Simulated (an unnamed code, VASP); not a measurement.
**Cross-check of Te2Pt between VASP and the unnamed code**

Wanted: the spread between two codes on one cell, functional and k mesh. The cell is taken from a series of runs on this material, whose earlier steps may have relaxed, scaled, displaced or heated it; both programs get it as it stands.

Main program and level: unnamed code; plane waves, with VASP 6.6.1 beside it; PBE.

### 1. The structure

The cell holds 3 atoms: 1 Pt and 2 Te. Cell: a = 3.904 Å, b = 3.962 Å, c = 31.000 Å, α = 90.0°, β = 90.0°, γ = 119.5°. Vacuum lies along c.

Coordinates:

```cif
data_structure
_symmetry_space_group_name_H-M 'P 1'
_symmetry_Int_Tables_number 1
_cell_length_a 3.9036
_cell_length_b 3.9623
_cell_length_c 31.0000
_cell_angle_alpha 90.000
_cell_angle_beta 90.000
_cell_angle_gamma 119.511
_cell_volume 417.27
loop_
_atom_site_label
_atom_site_type_symbol
_atom_site_fract_x
_atom_site_fract_y
_atom_site_fract_z
_atom_site_occupancy
Pt1 Pt 0.33595 0.67190 0.32258 1
Te2 Te 0.66536 0.33071 0.37180 1
Te3 Te 0.66536 0.33071 0.27337 1
```

### 2. VASP: zone-centre phonons, PBE

Second derivatives magnify differences that forces hide, and they need a tight electronic threshold.

Lines of VASP's logs that name or quote its potential files are left out.

File INCAR:

```
SYSTEM = Te2Pt
PREC = Accurate
ENCUT = 500
EDIFF = 1E-08
NELM = 120
ISMEAR = 1
SIGMA = 0.2
LREAL = .FALSE.
ALGO = Normal
GGA = PE
NBANDS = 17
LASPH = .TRUE.
LORBIT = 11
LWAVE = .FALSE.
LCHARG = .FALSE.
ISIF = 2
IBRION = 8
GGA_COMPAT = .FALSE.
NELMDL = -8
KPAR = 2
```

File POSCAR:

```
Te2Pt
1.0
    3.9035773718      0.0000000000      0.0000000000
   -1.9517886859      3.4482091131      0.0000000000
    0.0000000000      0.0000000000     31.0000000000
Pt Te
1 2
Direct
    0.3359523670      0.6719047339      0.3225806452
    0.6653571499      0.3307142997      0.3717960146
    0.6653571499      0.3307142997      0.2733652758
```

File KPOINTS:

```
Automatic mesh
0
Gamma
12 12 1
0 0 0
```

Potentials, in the order of the species: Pt and Te (PBE family, release 64).

Run with:

```sh
$ mpirun -np 2 vasp_std
```

Numbers of over 12 decimals in the logs are rounded to 6 here.

The log of the run:

```text
[banner, memory and clock lines left out]
running    2 mpi-ranks, on    1 nodes
 distrk:  each k-point on    1 cores,    2 groups
 distr:  one band on    1 cores,    1 groups

 POSCAR found type information on POSCAR PtTe
 POSCAR found :  2 types and       3 ions
 LDA part: xc-table for (Slater+PW92), standard interpolation
 POSCAR, INCAR and KPOINTS ok, starting setup
 FFT: planning ... GRIDC
 FFT: planning ... GRID_SOFT
 FFT: planning ... GRID
 WAVECAR not read
 entering main loop
       N       E                     dE             d eps       ncg     rms          rms(c)
DAV:   1     0.157515408063E+03    0.15752E+03   -0.62150E+03  1462   0.851E+02
DAV:   2     0.553403169812E+01   -0.15198E+03   -0.14442E+03  2474   0.143E+02
DAV:   3    -0.125424548564E+02   -0.18076E+02   -0.17898E+02  1813   0.608E+01
DAV:   4    -0.129039826229E+02   -0.36153E+00   -0.35713E+00  2110   0.101E+01
DAV:   5    -0.129096920543E+02   -0.57094E-02   -0.56973E-02  2325   0.123E+00
DAV:   6    -0.129097561513E+02   -0.64097E-04   -0.64096E-04  2181   0.104E-01
DAV:   7    -0.129097587343E+02   -0.25830E-05   -0.25828E-05  2384   0.179E-02
DAV:   8    -0.129097587877E+02   -0.53367E-07   -0.53136E-07  2257   0.200E-03    0.127E+01
DAV:   9    -0.126937789580E+02    0.21598E+00   -0.13244E+00  1498   0.896E+00    0.789E+00
DAV:  10    -0.127327859420E+02   -0.39007E-01   -0.12488E+00  1802   0.934E+00    0.269E+00
DAV:  11    -0.125820101938E+02    0.15078E+00   -0.55663E-01  1736   0.606E+00    0.394E-01
DAV:  12    -0.125844827709E+02   -0.24726E-02   -0.36484E-02  1868   0.110E+00    0.308E-01
DAV:  13    -0.125837245338E+02    0.75824E-03   -0.30095E-03  1906   0.429E-01    0.104E-01
DAV:  14    -0.125837364776E+02   -0.11944E-04   -0.10798E-04  1930   0.776E-02    0.591E-02
[...]
DAV:  24    -0.125838881199E+02   -0.29044E-06   -0.10527E-08  1551   0.303E-04    0.334E-04
DAV:  25    -0.125838884633E+02   -0.34340E-06   -0.33484E-09  1425   0.167E-04    0.204E-04
DAV:  26    -0.125838885995E+02   -0.13622E-06   -0.26520E-09  1516   0.353E-04    0.143E-04
DAV:  27    -0.125838887169E+02   -0.11746E-06   -0.99363E-10  1491   0.208E-04    0.162E-04
DAV:  28    -0.125838887402E+02   -0.23236E-07   -0.11468E-10  1514   0.124E-04    0.794E-05
DAV:  29    -0.125838887611E+02   -0.20956E-07    0.30086E-10  1515   0.845E-05    0.494E-05
DAV:  30    -0.125838887754E+02   -0.14295E-07    0.37153E-10  1407   0.515E-05    0.163E-05
DAV:  31    -0.125838887796E+02   -0.42005E-08    0.42831E-10  1435   0.164E-05
   1 F= -.12583889E+02 E0= -.12581855E+02  d E =-.610101E-02
 Linear response reoptimize wavefunctions to high precision
DAV:   1    -0.125838887807E+02   -0.10286E-08    0.43108E-10  1177   0.103E-05
DAV:   2    -0.125838887808E+02   -0.10095E-09    0.44525E-10  1347   0.351E-06
DAV:   3    -0.125838887807E+02    0.60936E-10    0.44575E-10   893   0.163E-06
 Linear response DOF=           6
 Linear response progress:
  Degree of freedom:   1/  6
       N       E                     dE             d eps       ncg     rms          rms(c)
RMM:   1    -0.259581455633E+00   -0.25958E+00   -0.27511E-01  4564   0.326E+00
RMM:   2    -0.255470195524E+00    0.41113E-02   -0.61562E-03  3880   0.460E-01    0.162E-01
RMM:   3    -0.255594926669E+00   -0.12473E-03   -0.26822E-04  3803   0.104E-01    0.991E-02
RMM:   4    -0.256194221457E+00   -0.59929E-03   -0.41243E-04  4000   0.114E-01    0.180E-02
RMM:   5    -0.256125251861E+00    0.68970E-04   -0.23369E-05  4003   0.302E-02    0.791E-03
RMM:   6    -0.256105916102E+00    0.19336E-04   -0.37618E-06  4135   0.108E-02    0.168E-03
RMM:   7    -0.256095294819E+00    0.10621E-04   -0.46464E-07  4278   0.462E-03    0.103E-03
RMM:   8    -0.256087623683E+00    0.76711E-05    0.26984E-07  4361   0.119E-03    0.452E-04
RMM:   9    -0.256083532232E+00    0.40915E-05   -0.61651E-08  4379   0.695E-04    0.127E-04
RMM:  10    -0.256083199733E+00    0.33250E-06    0.20258E-07  4313   0.240E-04    0.260E-05
RMM:  11    -0.256083453017E+00   -0.25328E-06   -0.72444E-08  4585   0.752E-05    0.170E-05
RMM:  12    -0.256083682301E+00   -0.22928E-06   -0.51036E-08  4342   0.414E-05    0.389E-06
RMM:  13    -0.256083762383E+00   -0.80082E-07   -0.15507E-08  4658   0.197E-05    0.208E-06
RMM:  14    -0.256083735969E+00    0.26414E-07   -0.14473E-08  4292   0.130E-05    0.331E-07
RMM:  15    -0.256083736371E+00   -0.40162E-09   -0.60139E-09  3332   0.111E-05    0.168E-07
 first order change of Fermi-energy  -0.49558E-03
 force on displaced ion       1 direction 1 :  -4.913  -0.027   0.000
 Linear response progress:
  Degree of freedom:   2/  6
       N       E                     dE             d eps       ncg     rms          rms(c)
RMM:   1    -0.259615788857E+00   -0.25962E+00   -0.27370E-01  2690   0.326E+00
RMM:   2    -0.255555424224E+00    0.40604E-02   -0.62343E-03  2246   0.461E-01    0.163E-01
RMM:   3    -0.255700628233E+00   -0.14520E-03   -0.25171E-04  2221   0.102E-01    0.101E-01
RMM:   4    -0.256307682437E+00   -0.60705E-03   -0.38121E-04  2377   0.111E-01    0.178E-02
RMM:   5    -0.256245983890E+00    0.61699E-04   -0.20457E-05  2457   0.282E-02    0.903E-03
RMM:   6    -0.256219838029E+00    0.26146E-04   -0.69022E-06  2434   0.137E-02    0.395E-03
RMM:   7    -0.256212781792E+00    0.70562E-05   -0.50975E-07  2501   0.518E-03    0.112E-03
[...]
first order change of Fermi-energy  -0.43052E-01
 force on displaced ion       1 direction 2 :  -0.000  -5.039   0.000
 Linear response progress:
  Degree of freedom:   3/  6
       N       E                     dE             d eps       ncg     rms          rms(c)
RMM:   1    -0.285770073126E+00   -0.28577E+00   -0.25901E-01  2731   0.319E+00
RMM:   2    -0.281171664713E+00    0.45984E-02   -0.61863E-03  2288   0.485E-01    0.189E-01
RMM:   3    -0.281290658859E+00   -0.11899E-03   -0.32192E-04  2446   0.105E-01    0.111E-01
RMM:   4    -0.281556280263E+00   -0.26562E-03   -0.18694E-04  2495   0.652E-02    0.511E-02
RMM:   5    -0.281746969744E+00   -0.19069E-03   -0.97617E-05  2545   0.440E-02    0.771E-03
RMM:   6    -0.281731142917E+00    0.15827E-04   -0.38125E-06  2497   0.109E-02    0.453E-03
RMM:   7    -0.281711606000E+00    0.19537E-04   -0.19504E-06  2524   0.727E-03    0.139E-03
RMM:   8    -0.281712145668E+00   -0.53967E-06   -0.24799E-07  2525   0.292E-03    0.893E-04
RMM:   9    -0.281708043713E+00    0.41020E-05   -0.12838E-09  2594   0.858E-04    0.358E-04
RMM:  10    -0.281707884434E+00    0.15928E-06   -0.18624E-08  2567   0.512E-04    0.170E-04
RMM:  11    -0.281708354705E+00   -0.47027E-06   -0.16366E-08  2633   0.232E-04    0.743E-05
RMM:  12    -0.281708494352E+00   -0.13965E-06   -0.39070E-08  2665   0.115E-04    0.275E-05
RMM:  13    -0.281708448949E+00    0.45403E-07   -0.30738E-09  2670   0.677E-05    0.205E-05
RMM:  14    -0.281708575842E+00   -0.12689E-06    0.62275E-09  2823   0.100E-04    0.213E-05
RMM:  15    -0.281708582321E+00   -0.64791E-08   -0.70852E-08  2821   0.658E-05    0.123E-05
 first order change of Fermi-energy  -0.14442E-03
 force on displaced ion       1 direction 3 :   0.000   0.001  -5.350
 Linear response progress:
  Degree of freedom:   4/  6
       N       E                     dE             d eps       ncg     rms          rms(c)
RMM:   1    -0.414538682102E-01   -0.41454E-01    0.29455E-02  6206   0.103E+00
RMM:   2    -0.408143834665E-01    0.63948E-03   -0.19112E-03  4108   0.223E-01    0.734E-02
RMM:   3    -0.407247061132E-01    0.89677E-04   -0.11759E-04  4078   0.597E-02    0.466E-02
RMM:   4    -0.406452792596E-01    0.79427E-04   -0.22641E-05  4255   0.265E-02    0.165E-02
RMM:   5    -0.406223561396E-01    0.22923E-04   -0.23022E-06  4404   0.915E-03    0.439E-03
RMM:   6    -0.406215761090E-01    0.78003E-06   -0.28459E-07  4480   0.331E-03    0.170E-03
RMM:   7    -0.406214400237E-01    0.13609E-06    0.90126E-09  4552   0.824E-04    0.110E-03
RMM:   8    -0.406209865392E-01    0.45348E-06   -0.23492E-08  4427   0.512E-04    0.245E-04
RMM:   9    -0.406208701991E-01    0.11634E-06    0.72805E-08  4508   0.284E-04    0.715E-05
RMM:  10    -0.406208546261E-01    0.15573E-07   -0.19285E-09  4560   0.765E-05    0.361E-05
RMM:  11    -0.406208752496E-01   -0.20624E-07    0.14157E-08  4438   0.515E-05    0.979E-06
RMM:  12    -0.406208913722E-01   -0.16123E-07    0.12805E-09  4633   0.235E-05    0.513E-06
RMM:  13    -0.406209001594E-01   -0.87872E-08    0.95225E-09  4532   0.141E-05    0.270E-06
 first order change of Fermi-energy  -0.61599E-04
 force on displaced ion       2 direction 1 :  -2.996  -0.006  -0.001
 Linear response progress:
  Degree of freedom:   5/  6
       N       E                     dE             d eps       ncg     rms          rms(c)
RMM:   1    -0.419023543688E-01   -0.41902E-01    0.30641E-02  3601   0.104E+00
RMM:   2    -0.412038355100E-01    0.69852E-03   -0.19481E-03  2386   0.225E-01    0.768E-02
RMM:   3    -0.411161583187E-01    0.87677E-04   -0.11977E-04  2370   0.619E-02    0.491E-02
RMM:   4    -0.410429758411E-01    0.73182E-04   -0.22640E-05  2521   0.279E-02    0.177E-02
RMM:   5    -0.410241370930E-01    0.18839E-04   -0.35833E-06  2581   0.111E-02    0.587E-03
RMM:   6    -0.410226849418E-01    0.14522E-05   -0.14506E-06  2584   0.515E-03    0.339E-03
RMM:   7    -0.410224570144E-01    0.22793E-06   -0.35931E-07  2590   0.221E-03    0.100E-03
RMM:   8    -0.410221298510E-01    0.32716E-06   -0.43813E-08  2617   0.623E-04    0.213E-04
RMM:   9    -0.410219122557E-01    0.21760E-06    0.11335E-08  2616   0.262E-04    0.734E-05
RMM:  10    -0.410218685468E-01    0.43709E-07   -0.14059E-08  2626   0.967E-05    0.479E-05
RMM:  11    -0.410218331736E-01    0.35373E-07   -0.21552E-08  2604   0.696E-05    0.196E-05
RMM:  12    -0.410218576816E-01   -0.24508E-07   -0.13037E-08  2655   0.393E-05    0.100E-05
RMM:  13    -0.410218756367E-01   -0.17955E-07    0.10988E-09  2682   0.465E-05    0.901E-06
RMM:  14    -0.410218770825E-01   -0.14457E-08   -0.13293E-08  2710   0.211E-05    0.636E-06
 first order change of Fermi-energy   0.21642E-01
 force on displaced ion       2 direction 2 :   0.000  -3.056   0.018
 Linear response progress:
  Degree of freedom:   6/  6
       N       E                     dE             d eps       ncg     rms          rms(c)
RMM:   1    -0.747505567410E-01   -0.74751E-01    0.34811E-02  3377   0.101E+00
RMM:   2    -0.743943678802E-01    0.35619E-03   -0.17073E-03  2376   0.222E-01    0.188E-01
RMM:   3    -0.742443652147E-01    0.15000E-03   -0.23757E-04  2548   0.824E-02    0.115E-01
RMM:   4    -0.742151465192E-01    0.29219E-04   -0.24240E-04  2591   0.682E-02    0.599E-02
RMM:   5    -0.741394699929E-01    0.75677E-04   -0.74826E-05  2566   0.409E-02    0.160E-02
RMM:   6    -0.741409404475E-01   -0.14705E-05   -0.26445E-06  2551   0.916E-03    0.107E-02
RMM:   7    -0.741411981716E-01   -0.25772E-06   -0.16537E-06  2589   0.642E-03    0.176E-03
RMM:   8    -0.741405118577E-01    0.68631E-06   -0.24065E-07  2607   0.280E-03    0.856E-04
RMM:   9    -0.741406901779E-01   -0.17832E-06   -0.34206E-08  2602   0.775E-04    0.504E-04
RMM:  10    -0.741408567782E-01   -0.16660E-06   -0.33175E-08  2609   0.360E-04    0.214E-04
RMM:  11    -0.741413718671E-01   -0.51509E-06   -0.54350E-08  2650   0.203E-04    0.127E-04
RMM:  12    -0.741419466884E-01   -0.57482E-06   -0.28037E-08  2699   0.176E-04    0.605E-05
RMM:  13    -0.741423355722E-01   -0.38888E-06   -0.72898E-08  2733   0.110E-04    0.569E-05
RMM:  14    -0.741427808946E-01   -0.44532E-06   -0.50888E-08  2734   0.105E-04    0.273E-05
RMM:  15    -0.741428247233E-01   -0.43829E-07   -0.11107E-07  2780   0.520E-05    0.106E-05
RMM:  16    -0.741428327735E-01   -0.80502E-08   -0.48628E-08  2774   0.303E-05    0.655E-06
 first order change of Fermi-energy  -0.11953E+01
 force on displaced ion       2 direction 3 :   0.000  -0.001  -6.870
 Linear response finished
```

Hardware: 2 MPI ranks of Intel Xeon 6975P-C (Granite Rapids), shared host.

Parts of OUTCAR (step 2):

```text
ion  position               nearest neighbor table
   1  0.336  0.672  0.323-   3 2.74   2 2.74   3 2.74   3 2.74   2 2.74   2 2.74
   2  0.665  0.331  0.372-   1 2.74   1 2.74   1 2.74   3 3.05
   3  0.665  0.331  0.273-   1 2.74   1 2.74   1 2.74   2 3.05

  LATTYP: Found a base centered orthorhombic cell.
 ALAT       =     3.9035773718
 B/A-ratio  =     1.7666918238
 C/A-ratio  =     7.9414334718

 Subroutine GETGRP returns: Found  4 space group operations
 (whereof  2 operations were pure point group operations)

The static configuration has the point symmetry C_1h.
 The point group associated with its full space group is C_2v.

 Found     43 irreducible k-points:

   k-points           NKPTS =     43   k-points in BZ     NKDIM =     43   number of bands    NBANDS=     17

   dimension x,y,z NGX =    28 NGY =   30 NGZ =  240
   dimension x,y,z NGXF=    56 NGYF=   60 NGZF=  480

   ENCUT  =  500.0 eV  36.75 Ry    6.06 a.u.   7.12  7.22 56.52*2*pi/ulx,y,z

   NELECT =      22.0000    total number of electrons

 k-points in reciprocal lattice and weights: Automatic mesh
   0.00000000  0.00000000  0.00000000       0.007
   0.08333333  0.00000000  0.00000000       0.028
   0.16666667 -0.00000000  0.00000000       0.028
   0.25000000 -0.00000000  0.00000000       0.028
   0.33333333 -0.00000000  0.00000000       0.028
   0.41666667  0.00000000  0.00000000       0.028
   0.50000000 -0.00000000  0.00000000       0.014
   0.00000000  0.08333333  0.00000000       0.014
   0.08333333  0.08333333  0.00000000       0.028
[...]
0.16666667  0.41666667  0.00000000       0.014
   0.00000000  0.50000000  0.00000000       0.007

 average (electrostatic) potential at core
       1 -76.2724       2 -97.2229       3 -97.2229

  Total       -0.2793041     -0.6957901     -0.0626171      0.0000000      0.0000000      0.0000000
  in kB       -1.0724320     -2.6715958     -0.2404283      0.0000000      0.0000000      0.0000000
  external PRESSURE =      -1.3281520 kB  Pullay stress =       0.0000000 kB

  energy-cutoff  :      500.00
  volume of cell :      417.27
      direct lattice vectors                 reciprocal lattice vectors
     3.903577372  0.000000000  0.000000000     0.256175273  0.145002807  0.000000000
    -1.951788686  3.448209113  0.000000000     0.000000000  0.290005614  0.000000000
     0.000000000  0.000000000 31.000000000     0.000000000  0.000000000  0.032258065

 POSITION                                       TOTAL-FORCE (eV/Angst)
 -----------------------------------------------------------------------------------
      0.00000      2.31687     10.00000         0.000000     -0.001416      0.000000
      1.95179      1.14037     11.52568        -0.000000      0.000708     -0.015935
      1.95179      1.14037      8.47432        -0.000000      0.000708      0.015935
 -----------------------------------------------------------------------------------
    total drift:                               -0.000005     -0.000152      0.000018

 Eigenvectors and eigenvalues of the dynamical matrix
 ----------------------------------------------------

   1 f  =    4.605181 THz    28.935203 2PiTHz  153.612287 cm-1    19.045488 meV
             X         Y         Z           dx          dy          dz
      0.000000  2.316868 10.000000     0.000000   -0.033698    0.000000
      1.951789  1.140372 11.525676     0.000000    0.020969   -0.706394
      1.951789  1.140372  8.474324    -0.000000    0.020969    0.706394

   2 f  =    3.444857 THz    21.644673 2PiTHz  114.908052 cm-1    14.246776 meV
             X         Y         Z           dx          dy          dz
      0.000000  2.316868 10.000000     0.000000    0.000000    0.750088
      1.951789  1.140372 11.525676    -0.000000   -0.057701   -0.464063
      1.951789  1.140372  8.474324    -0.000000    0.057701   -0.464063

   3 f  =    3.333850 THz    20.947198 2PiTHz  111.205272 cm-1    13.787690 meV
             X         Y         Z           dx          dy          dz
      0.000000  2.316868 10.000000    -0.000000    0.752214   -0.000000
      1.951789  1.140372 11.525676     0.000000   -0.464844   -0.031740
      1.951789  1.140372  8.474324     0.000000   -0.464844    0.031740

   4 f  =    3.295171 THz    20.704171 2PiTHz  109.915077 cm-1    13.627727 meV
             X         Y         Z           dx          dy          dz
      0.000000  2.316868 10.000000    -0.752920   -0.000000    0.000000
      1.951789  1.140372 11.525676     0.465356    0.000000   -0.000000
      1.951789  1.140372  8.474324     0.465356    0.000000   -0.000000

   5 f  =    2.617155 THz    16.444071 2PiTHz   87.298901 cm-1    10.823679 meV
             X         Y         Z           dx          dy          dz
      0.000000  2.316868 10.000000    -0.000000   -0.000000   -0.061436
      1.951789  1.140372 11.525676     0.000000   -0.704749    0.037976
      1.951789  1.140372  8.474324    -0.000000    0.704749    0.037976

   6 f  =    2.602730 THz    16.353436 2PiTHz   86.817734 cm-1    10.764022 meV
             X         Y         Z           dx          dy          dz
      0.000000  2.316868 10.000000    -0.000000   -0.000000   -0.000000
      1.951789  1.140372 11.525676    -0.707107   -0.000000   -0.000000
      1.951789  1.140372  8.474324     0.707107    0.000000   -0.000000

   7 f/i=    0.000431 THz     0.002707 2PiTHz    0.014373 cm-1     0.001782 meV
             X         Y         Z           dx          dy          dz
      0.000000  2.316868 10.000000     0.658112   -0.000000   -0.000000
      1.951789  1.140372 11.525676     0.532395   -0.000000   -0.000000
      1.951789  1.140372  8.474324     0.532395   -0.000000   -0.000000

   8 f/i=    0.000968 THz     0.006080 2PiTHz    0.032277 cm-1     0.004002 meV
             X         Y         Z           dx          dy          dz
      0.000000  2.316868 10.000000     0.000000    0.658057    0.000000
      1.951789  1.140372 11.525676     0.000000    0.532429    0.000109
      1.951789  1.140372  8.474324     0.000000    0.532429   -0.000109

   9 f/i=    0.001230 THz     0.007728 2PiTHz    0.041025 cm-1     0.005086 meV
             X         Y         Z           dx          dy          dz
      0.000000  2.316868 10.000000    -0.000000    0.000000   -0.658478
      1.951789  1.140372 11.525676    -0.000000    0.000025   -0.532168
      1.951789  1.140372  8.474324    -0.000000   -0.000025   -0.532168

 ELASTIC MODULI CONTR FROM IONIC RELAXATION (kBar)
 Direction    XX          YY          ZZ          XY          YZ          ZX
 --------------------------------------------------------------------------------
 XX        -109.9877    -56.2582   -126.3838      0.0000     -0.0000      0.0000
 YY         -56.2582   -135.2888   -139.4538      0.0000      0.0000      0.0000
 ZZ        -126.3838   -139.4538   -197.7662      0.0000      0.0000      0.0000
 XY           0.0000      0.0000      0.0000    -33.9153     -0.0000      0.0000
 YZ           0.0000      0.0000      0.0000     -0.0000    -59.6778     -0.0000
 ZX           0.0000      0.0000      0.0000      0.0000     -0.0000    -56.8365
 --------------------------------------------------------------------------------
```

[end of part 1 of 2]

[Lines on the potential files, build, host, timing and source positions are cut from VASP's logs without a mark.]

[Logs are printed without paths, hosts, clocks, repeated set-up lines and the standing remarks that a program may print on its own settings, such as how far it seeks lower states.]

[Hosts, paths, dates, database ids (printed as entryN), source tags and the programs' standing remarks are cut or masked in the printed files.]

[VASP runs that did not converge can be left out without a line of their own.]
